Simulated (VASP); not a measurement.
Output of a VASP run:

File OUTCAR:
```
 ion  position               nearest neighbor table
   1  0.250  0.250  0.250-   3 2.63   3 2.63   3 2.63   3 2.63   2 3.03   2 3.03   2 3.03   2 3.03
                             2 3.03   2 3.03
   2  0.750  0.750  0.750-   3 2.63   3 2.63   3 2.63   3 2.63   1 3.03   1 3.03   1 3.03   1 3.03
                             1 3.03   1 3.03
   3  0.000  0.000  0.000-   2 2.63   2 2.63   2 2.63   1 2.63   2 2.63   1 2.63   1 2.63   1 2.63
  LATTYP: Found a face centered cubic cell.
 ALAT       =     6.0665718290
 Subroutine PRICEL returns:
 Original cell was already a primitive cell.
 Subroutine GETGRP returns: Found 48 space group operations
The static configuration has the point symmetry O_h .
The dynamic configuration has the point symmetry O_h .
 Subroutine INISYM returns: Found 48 space group operations
 Subroutine IBZKPT returns following result:
 Found     35 irreducible k-points:

 Following reciprocal coordinates:
            Coordinates               Weight
  0.000000  0.000000  0.000000      1.000000
  0.111111  0.000000  0.000000      8.000000
  0.222222  0.000000  0.000000      8.000000
  0.333333  0.000000  0.000000      8.000000
  0.444444  0.000000  0.000000      8.000000
  0.111111  0.111111  0.000000      6.000000
  0.222222  0.111111  0.000000     24.000000
  0.333333  0.111111  0.000000     24.000000
  0.444444  0.111111  0.000000     24.000000
 -0.444444  0.111111  0.000000     24.000000
 -0.333333  0.111111  0.000000     24.000000
 -0.222222  0.111111  0.000000     24.000000
 -0.111111  0.111111  0.000000     12.000000
  0.222222  0.222222  0.000000      6.000000
  0.333333  0.222222  0.000000     24.000000
  0.444444  0.222222  0.000000     24.000000
 -0.444444  0.222222  0.000000     24.000000
 -0.333333  0.222222  0.000000     24.000000
 -0.222222  0.222222  0.000000     12.000000
  0.333333  0.333333  0.000000      6.000000
  0.444444  0.333333  0.000000     24.000000
 -0.444444  0.333333  0.000000     24.000000
 -0.333333  0.333333  0.000000     12.000000
  0.444444  0.444444  0.000000      6.000000
 -0.444444  0.444444  0.000000     12.000000
  0.333333  0.222222  0.111111     24.000000
  0.444444  0.222222  0.111111     48.000000
 -0.444444  0.222222  0.111111     48.000000
  0.444444  0.333333  0.111111     24.000000
 -0.444444  0.333333  0.111111     48.000000
 -0.333333  0.333333  0.111111     48.000000
 -0.222222  0.333333  0.111111     24.000000
 -0.444444  0.444444  0.111111     24.000000
 -0.333333  0.444444  0.111111     24.000000
 -0.333333  0.444444  0.222222     24.000000
   k-points           NKPTS =     35   k-points in BZ     NKDIM =     35   number of bands    NBANDS=     13
   number of dos      NEDOS =    301   number of ions     NIONS =      3
   total plane-waves  NPLWV =  32768
   dimension x,y,z NGX =    32 NGY =   32 NGZ =   32
   dimension x,y,z NGXF=    64 NGYF=   64 NGZF=   64
   ions per type =               2   1
   PREC   = accura    normal or accurate (medium, high low for compatibility)
   ISTART =      0    job   : 0-new  1-cont  2-samecut
   ICHARG =      2    charge: 1-file 2-atom 10-const
   ISPIN  =      1    spin polarized calculation?
   LNONCOLLINEAR =      F non collinear calculations
   LSORBIT =      F    spin-orbit coupling
   INIWAV =      1    electr: 0-lowe 1-rand  2-diag
   ENCUT  =  500.0 eV  36.75 Ry    6.06 a.u.   7.82  7.82  7.82*2*pi/ulx,y,z
   NELM   =    100;   NELMIN=  2; NELMDL= -5     # of ELM steps
   EDIFF  = 0.1E-05   stopping-criterion for ELM
   LREAL  =      F    real-space projection
   NLSPLINE    = F    spline interpolate recip. space projectors
   LMAXMIX     =    4 max onsite mixed and CHGCAR
   VOSKOWN=      0    Vosko Wilk Nusair interpolation
   EDIFFG = -.2E-01   stopping-criterion for IOM
   NSW    =     40    number of steps for IOM
   NBLOCK =      1;   KBLOCK =     40    inner block; outer block
   IBRION =      2    ionic relax: 0-MD 1-quasi-New 2-CG
   NFREE  =      1    steps in history (QN), initial steepest desc. (CG)
   ISIF   =      3    stress and relaxation
...
```

### OSZICAR
```
       N       E                     dE             d eps       ncg     rms          rms(c)
DAV:   1     0.770774724729E+02    0.77077E+02   -0.89837E+03   965   0.244E+03
DAV:   2     0.916188532365E-01   -0.76986E+02   -0.74548E+02   945   0.422E+02
DAV:   3    -0.929785318930E+01   -0.93895E+01   -0.92890E+01  1115   0.989E+01
DAV:   4    -0.954305213788E+01   -0.24520E+00   -0.24511E+00  1070   0.167E+01
DAV:   5    -0.954805799682E+01   -0.50059E-02   -0.50057E-02  1101   0.258E+00    0.362E+00
DAV:   6    -0.911433255884E+01    0.43373E+00   -0.51932E-01  1115   0.382E+00    0.191E+00
DAV:   7    -0.900675668917E+01    0.10758E+00   -0.30203E-01  1075   0.401E+00    0.489E-01
DAV:   8    -0.900514630812E+01    0.16104E-02   -0.14455E-02  1125   0.208E+00    0.122E-01
DAV:   9    -0.900491584536E+01    0.23046E-03   -0.98625E-04  1125   0.604E-01    0.292E-02
DAV:  10    -0.900490269167E+01    0.13154E-04   -0.76944E-05  1005   0.924E-02    0.637E-03
DAV:  11    -0.900490386642E+01   -0.11748E-05   -0.77223E-06  1150   0.419E-02    0.447E-03
DAV:  12    -0.900490356503E+01    0.30139E-06   -0.25073E-06  1032   0.162E-02
   1 F= -.55210535E+01 E0= -.55210509E+01  d E =-.552105E+01
```

OUTCAR:
```
------------------------ aborting loop because EDIFF is reached ----------------------------------------
  FORCE on cell =-STRESS in cart. coord.  units (eV):
  Direction    XX          YY          ZZ          XY          YZ          ZX
  --------------------------------------------------------------------------------------
  Total        3.5088993      3.5088993      3.5088993      0.0000000      0.0000000      0.0000000
  in kB      100.7190086    100.7190086    100.7190086      0.0000000      0.0000000      0.0000000
  external PRESSURE =       0.7190086 kB  Pullay stress =     100.0000000 kB
  volume of cell :       55.82
      direct lattice vectors                 reciprocal lattice vectors
     0.000000000  3.033285914  3.033285914    -0.164837742  0.164837742  0.164837742
     3.033285914  0.000000000  3.033285914     0.164837742 -0.164837742  0.164837742
     3.033285914  3.033285914  0.000000000     0.164837742  0.164837742 -0.164837742
  FREE ENERGIE OF THE ION-ELECTRON SYSTEM (eV)
  ---------------------------------------------------
  free  energy   TOTEN  =        -9.0049035650 eV

  energy  without entropy=       -9.0048958061  energy(sigma->0) =       -9.00490098
  enthalpy is  TOTEN    =        -5.5210534796 eV   P V=        3.4838500854

 reached required accuracy - stopping structural energy minimisation
```
(Selected blocks of OUTCAR.)

File POSCAR:
```
Mg2Ge
1
    0.0000000000     3.0332859145     3.0332859145
    3.0332859145     0.0000000000     3.0332859145
    3.0332859145     3.0332859145     0.0000000000
Mg Ge
2 1
Direct
  0.2500000000   0.2500000000   0.2500000000
  0.7500000000   0.7500000000   0.7500000000
  0.0000000000   0.0000000000   0.0000000000
```

Q: Write an INCAR and KPOINTS that could have produced this output.

A: This is not unique; one that fits is the input of the run itself, PBEsol GGA, plane waves, VASP's PBE PAW potentials (set 64).

KPOINTS:
```
K-points
0
gamma
9 9 9
```

**INCAR**
```
ALGO  =  Normal
EDIFF  =  1E-6
EDIFFG  =  -0.02
ENCUT  =  500
GGA  =  PS
IBRION  =  2
ISIF  =  3
ISMEAR  =  1
LASPH  =  T
LCHARG  =  F
LMAXMIX  =  4
LREAL  =  F
LWAVE  =  F
NELM  =  100
NSW  =  40
PREC  =  Accurate
PSTRESS  =  100
SIGMA  =  0.1
SYSTEM  =  Mg2Ge
```

POTCAR, in this order: Mg Ge_d (PBE.64 set). Program: vasp_std.

The compound is Mg2Ge in the antifluorite structure. It was relaxed first under an external pressure of 10 GPa.
